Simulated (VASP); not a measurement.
These are HSE06 screened hybrid, VASP's PBE PAW potentials (set 64) (plane waves; VASP) values and carry that method's errors.

The input files of a VASP run:

File POSCAR:
```
B31CN31
1
    7.2488848260     0.0000000000     0.0000000000
    0.0000000000     7.2488848260     0.0000000000
    0.0000000000     0.0000000000     7.2488848260
B N C
31 31 1
Direct
  0.5026565300   0.0045068852   0.0039794669
  0.7494429058   0.2486901388   0.0014399520
  0.7493325885   0.0020437905   0.2481468218
  0.0015979327   0.0008803420   0.0004394535
  0.2544784264   0.2527012928   0.0040053615
  0.4986344628   0.4994273278   0.0014460574
  0.7503125559   0.7507339204   0.9989116035
  0.2546849201   0.0046531266   0.2522957318
  0.7491849546   0.4991448015   0.2427436054
  0.4986212927   0.0019715488   0.4990014411
  0.7491617513   0.2432102175   0.4987951844
  0.7503858122   0.9993621574   0.7502753061
  0.0007640846   0.5003797131   0.9989369942
  0.2508605950   0.7515730508   0.0004324242
  0.0009240288   0.2504033288   0.2500017763
  0.2520649077   0.4993059707   0.2481640679
  0.5004144499   0.7508996844   0.2499790282
  0.0007921861   0.9993934338   0.4998676177
  0.2521003230   0.2485778941   0.4989433587
  0.4932082016   0.4992201420   0.4988116156
  0.7495926640   0.7503749066   0.4990311019
  0.2508490335   0.0008262997   0.7510650375
  0.5004322296   0.2504446658   0.7504861672
  0.7495528046   0.4995745604   0.7498425647
  0.0006924054   0.7506915532   0.2488418661
  0.0004175057   0.4995144099   0.4990842985
  0.2493768017   0.7507539180   0.4998834647
  0.0006870902   0.2492564912   0.7501804229
  0.2493663935   0.5003267917   0.7503291580
  0.4992511032   0.7506564702   0.7501764800
  0.0001213556   0.7501019160   0.7496696274
  0.6382555876   0.1164897847   0.1157812459
  0.8772965049   0.3755120881   0.1221978572
  0.8772312790   0.1226869847   0.3750384919
  0.1267574938   0.1263242622   0.1258852829
  0.3664861429   0.3882020447   0.1158525268
  0.6254844464   0.6272689321   0.1222028854
  0.8774811594   0.8737720695   0.1240005240
  0.3667011901   0.1165695243   0.3877279662
  0.8756228637   0.6255865776   0.3751296467
  0.6255329426   0.1226511323   0.6269047625
  0.8756237319   0.3755737507   0.6251379877
  0.8775640782   0.1244772722   0.8732778593
  0.1237722110   0.6275277804   0.1240187668
  0.3763235847   0.8767211922   0.1258384972
  0.1253119449   0.3751433047   0.3747287097
  0.3726900708   0.6272837848   0.3750286120
  0.6251995338   0.8752912609   0.3747214535
  0.1237636066   0.1244467754   0.6270231880
  0.3726858155   0.3755101179   0.6268724725
  0.6256175914   0.6256401647   0.6251240038
  0.8752750862   0.8743841599   0.6247656316
  0.3762580348   0.1262905861   0.8761955576
  0.6252236149   0.3752426929   0.8747589576
  0.8752297000   0.6252623300   0.8739232991
  0.1239648002   0.8739580418   0.3759567594
  0.1243895158   0.6252466782   0.6248194064
  0.3744647283   0.8737274055   0.6270417003
  0.1238624663   0.3764211879   0.8734759815
  0.3744743300   0.6275280965   0.8732956738
  0.6264054717   0.8739106246   0.8734238774
  0.1256842951   0.8756860658   0.8752540822
  0.6361588810   0.3861775771   0.3857882762
```

File KPOINTS:
```
Automatic mesh
0
Gamma
1 1 1
0 0 0
```

**INCAR**
```
AEXX = 0.25
ALGO = Normal
EDIFF = 1E-5
ENCUT = 400
GGA = PE
HFSCREEN = 0.2
ISIF = 0
ISMEAR = 0
ISPIN = 2
ISYM = 0
LASPH = T
LCHARG = F
LHFCALC = T
LORBIT = 10
LREAL = Auto
LWAVE = F
MAGMOM = 63*0.0159
NELECT = 253.0
NELM = 50
NELMIN = 4
NUPDOWN = 1
PREC = Normal
PRECFOCK = Fast
SIGMA = 0.05
SYSTEM = B31CN31
```

POTCAR, in this order: B N C (PBE.64 set). Program: vasp_gam. Read from the step before: WAVECAR.

The cell is charged, with a uniform compensating background. The supercell is sampled at Γ alone, which is coarse: total energies, pressure and levels can be off, energies of defects by several tenths of an eV.

The cell moment is held at 1 μB by NUPDOWN. Estimate the energy per atom (σ→0) and the largest force.

- energy per atom (σ→0): -9.912 eV/atom
- largest force: 0.698 eV/Å

### OSZICAR
```
...
DAV:  10    -0.624454263217E+03   -0.25469E-03   -0.27633E-03   760   0.123E-01    0.112E-01
DAV:  11    -0.624454378528E+03   -0.11531E-03   -0.18767E-03   768   0.109E-01    0.955E-02
DAV:  12    -0.624454413602E+03   -0.35075E-04   -0.11537E-03   776   0.916E-02    0.787E-02
DAV:  13    -0.624454412218E+03    0.13845E-05   -0.62036E-04   736   0.699E-02    0.624E-02
DAV:  14    -0.624454397064E+03    0.15154E-04   -0.26786E-04   760   0.478E-02    0.474E-02
DAV:  15    -0.624454381700E+03    0.15364E-04   -0.99038E-05   672   0.305E-02    0.331E-02
DAV:  16    -0.624454372084E+03    0.96160E-05   -0.30925E-05   544   0.177E-02
   1 F= -.62445437E+03 E0= -.62445437E+03  d E =-.260141E-17  mag=     1.0000
```

The cell is a supercell with a defect, built from BN (zinc blende): C_N-vac_B, charge -1. The cell's shape comes from a PBE relaxation.
